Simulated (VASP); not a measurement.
Crystal: TeRu.

```xyz
4
Lattice="1.8975 3.2866 0.0000 -5.6926 3.2866 0.0000 0.0000 0.0000 3.7038" Properties=species:S:1:pos:R:3 pbc="T T T"
Ru    0.0000    0.0000    0.0000
Ru   -1.8975    3.2866    0.0000
Te   -3.7951    4.3822    1.8519
Te   -1.8975    1.0955    1.8519
```

The cell comes from a database or a generator and needn't be the stable form of this composition.

Base run:

```yaml
Program: VASP 6.6.1
Functional: LDA
Potentials_or_basis: VASP PAW LDA potentials, release 64 (Ru_pv, Te)
Cutoff: 520 eV
k_mesh: 5 × 3 × 5
Occupations: gaussian, width 0.05 eV
Spin: collinear spin, antiferromagnetic start
Starting_moments: "[1.0, -1.0, 0.0, 0.0] μB"
Hubbard_terms: Ru d U = 8 eV
```

Its results: band gap on the k mesh none (metal or under the smearing width); pressure 1.5 GPa; net moment 0.00 μB per cell; site moments Ru +2.77, -2.77; Te -0.03, +0.03 μB; largest force 0.028 eV/Å.

Problem. The run is repeated on the same cell with these changes: hubbard terms from Ru d U = 8 eV to Ru d U = 2 eV; further incar settings from ALGO = Fast; EDIFF = 1e-07; NBANDS = 32 to ALGO = Normal; EDIFF = 1e-07; NBANDS = 32. What comes out?

Solution. Band gap on the k mesh none (metal or under the smearing width); pressure -19.9 GPa; net moment 0.00 μB per cell; site moments Ru +0.29, -0.29; Te -0.00, +0.00 μB; largest force 0.040 eV/Å.

Caveats: the U is typed as a test and isn't derived for this compound.

Cost: of two timed runs behind this (LDA+U single point; inputs of 4 atoms), the shorter took 2.1 min of wall time and the longer 3.8 min, on one MPI rank of AMD EPYC 7R43 (Zen 3). Launch command: `mpirun -np 1 vasp_std > vasp.out`. The hosts were shared with other jobs, which can slow a run.
